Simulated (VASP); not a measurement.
VASP runs on LaNi2B2C (space group I4/mmm) share one base input (LDA (Ceperley-Alder, Perdew-Zunger), plane waves, VASP's LDA PAW potentials (set 64)) and change the settings named in each case.

### POSCAR
```
LaNi2B2C
5.5891310
 -0.3380140848   0.3380140848   0.8783467412
  0.3380140848  -0.3380140848   0.8783467412
  0.3380140848   0.3380140848  -0.8783467412
La Ni B C
1 2 2 1
direct
  0.0000000000   0.0000000000   0.0000000000
  0.7500000000   0.2500000000   0.5000000000
  0.2500000000   0.7500000000   0.5000000000
  0.3481300000   0.3481300000   0.0000000000
  0.6518700000   0.6518700000   0.0000000000
  0.5000000000   0.5000000000   0.0000000000
```

INCAR:
```
# general
SYSTEM  = LaNi2B2C
PREC    = Accurate
ENCUT   = 400
LREAL   = .False.
LASPH   = .True.

# electronic loop
EDIFF   = 1E-6
NELM    = 100
ALGO    = Normal
LMAXMIX = 6

# smearing
ISMEAR  = -1
SIGMA   = 0.1

# ions
ISIF    = 2

# output
LWAVE   = .False.
LCHARG  = .False.
```

### KPOINTS
```
Automatic
0
gamma
8 8 8
0 0 0
```

POTCAR, in this order: La Ni B C (LDA.64 set). Program: vasp_std.

```json
[
 {"change": "base run", "E(σ→0) (eV/atom)": "-7.7648", "pressure (GPa)": "-9.08", "largest force (eV/Å)": "0.046", "−TS (eV)": "-0.0788"},
 {"change": "GGA = PS, POTCAR La Ni B C (PBE.64 set)", "E(σ→0) (eV/atom)": "-7.3565", "pressure (GPa)": "-4.72", "largest force (eV/Å)": "0.182", "−TS (eV)": "-0.0794"},
 {"change": "GGA_COMPAT = .FALSE., LNONCOLLINEAR = .TRUE., LSORBIT = .TRUE., MAGMOM = 0.0 0.0 0.0 0.0 0.0 0.0 0.0 0.0 0.0 0.0 0.0 0.0 0.0 0.0 0.0 0.0 0.0 0.0, program vasp_ncl", "E(σ→0) (eV/atom)": "-7.8176", "pressure (GPa)": "[?]", "largest force (eV/Å)": "[?]", "−TS (eV)": "[?]"},
 {"change": "KPOINTS 5×5×5 Γ-centred mesh", "E(σ→0) (eV/atom)": "-7.7644", "pressure (GPa)": "-9.19", "largest force (eV/Å)": "0.161", "−TS (eV)": "-0.0692"}
]
```

Fill in the missing entries.

- GGA_COMPAT = .FALSE., LNONCOLLINEAR = .TRUE., LSORBIT = .TRUE., MAGMOM = 0.0 0.0 0.0 0.0 0.0 0.0 0.0 0.0 0.0 0.0 0.0 0.0 0.0 0.0 0.0 0.0 0.0 0.0, program vasp_ncl, pressure (GPa): -9.14
- GGA_COMPAT = .FALSE., LNONCOLLINEAR = .TRUE., LSORBIT = .TRUE., MAGMOM = 0.0 0.0 0.0 0.0 0.0 0.0 0.0 0.0 0.0 0.0 0.0 0.0 0.0 0.0 0.0 0.0 0.0 0.0, program vasp_ncl, largest force (eV/Å): 0.043
- GGA_COMPAT = .FALSE., LNONCOLLINEAR = .TRUE., LSORBIT = .TRUE., MAGMOM = 0.0 0.0 0.0 0.0 0.0 0.0 0.0 0.0 0.0 0.0 0.0 0.0 0.0 0.0 0.0 0.0 0.0 0.0, program vasp_ncl, −TS (eV): -0.0786

Energies of different potentials or functionals have different zeros.  At 400 eV the pressure can carry a Pulay error.

Left out are runs that ran out of time, are held back, or changed the cell or the kind of run, fixed moments of cells without a moment, rows past the twelfth, gaps on odd meshes, pressures of charged cells and columns that move by less than the noise.

The structure comes from a computed database's LaNi2B2C entry (I4/mmm); how it stands against other phases isn't given here. The cell was not relaxed at this level.
